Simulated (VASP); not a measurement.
A convergence study with VASP on LaAlO3 (space group no. 221 when undisturbed): a few settings are varied, all else stays as given below, so the limit is that of these other settings. One atom is moved off its site, so that forces are finite.

```yaml
crystal:
  lattice:
    - [3.82905, 0.00000, 0.00000]
    - [0.00000, 3.82905, 0.00000]
    - [0.00000, 0.00000, 3.82905]
  atoms:
    - { symbol: La, position: [0.00000, 0.00000, 0.01306] }
    - { symbol: Al, position: [0.50000, 0.50000, 0.50000] }
    - { symbol: O, position: [0.50000, 0.00000, 0.50000] }
    - { symbol: O, position: [0.00000, 0.50000, 0.50000] }
    - { symbol: O, position: [0.50000, 0.50000, 0.00000] }
```

Calculation: PBE GGA, VASP's PBE PAW potentials (set 64) (plane waves; VASP). The last row used: 400 eV cut-off, 12×12×12 Γ-centred mesh shifted by (0.5, 0.5, 0.5), Fermi-Dirac smearing of 0.020 eV, potentials La Al O.

```json
[
 {"setting": "2×2×2 mesh", "E (eV/atom)": "-7.9679", "pressure (GPa)": "-6.50", "largest force (eV/Å)": "0.182", "irreducible k-points": "1"},
 {"setting": "3×3×3 mesh", "E (eV/atom)": "?", "pressure (GPa)": "?", "largest force (eV/Å)": "0.184", "irreducible k-points": "6"},
 {"setting": "4×4×4 mesh", "E (eV/atom)": "-8.0115", "pressure (GPa)": "-7.65", "largest force (eV/Å)": "0.183", "irreducible k-points": "6"},
 {"setting": "5×5×5 mesh", "E (eV/atom)": "-8.0127", "pressure (GPa)": "-7.56", "largest force (eV/Å)": "0.183", "irreducible k-points": "18"},
 {"setting": "6×6×6 mesh", "E (eV/atom)": "-8.0109", "pressure (GPa)": "-7.73", "largest force (eV/Å)": "0.183", "irreducible k-points": "18"},
 {"setting": "7×7×7 mesh", "E (eV/atom)": "-8.0111", "pressure (GPa)": "-7.71", "largest force (eV/Å)": "0.183", "irreducible k-points": "40"},
 {"setting": "8×8×8 mesh", "E (eV/atom)": "?", "pressure (GPa)": "-7.65", "largest force (eV/Å)": "0.184", "irreducible k-points": "40"},
 {"setting": "9×9×9 mesh", "E (eV/atom)": "-8.0115", "pressure (GPa)": "-7.67", "largest force (eV/Å)": "0.184", "irreducible k-points": "75"},
 {"setting": "10×10×10 mesh", "E (eV/atom)": "-8.0115", "pressure (GPa)": "-7.67", "largest force (eV/Å)": "0.184", "irreducible k-points": "75"},
 {"setting": "11×11×11 mesh", "E (eV/atom)": "-8.0113", "pressure (GPa)": "-7.68", "largest force (eV/Å)": "0.184", "irreducible k-points": "126"},
 {"setting": "12×12×12 mesh", "E (eV/atom)": "-8.0113", "pressure (GPa)": "-7.68", "largest force (eV/Å)": "0.184", "irreducible k-points": "126"}
]
```

Task: Some entries are withheld; supply them.

Result: 
- 8×8×8 mesh, E (eV/atom): -8.0117
- 3×3×3 mesh, E (eV/atom): -8.0118
- 3×3×3 mesh, pressure (GPa): -7.34

Left out are rungs that failed or repeat a setting and relaxations that didn't move; long series are thinned to 24 rows.

The structure is a typed LaAlO3 crystal (space group no. 221). The cell was not relaxed at this level, it is distorted from the ideal structure.
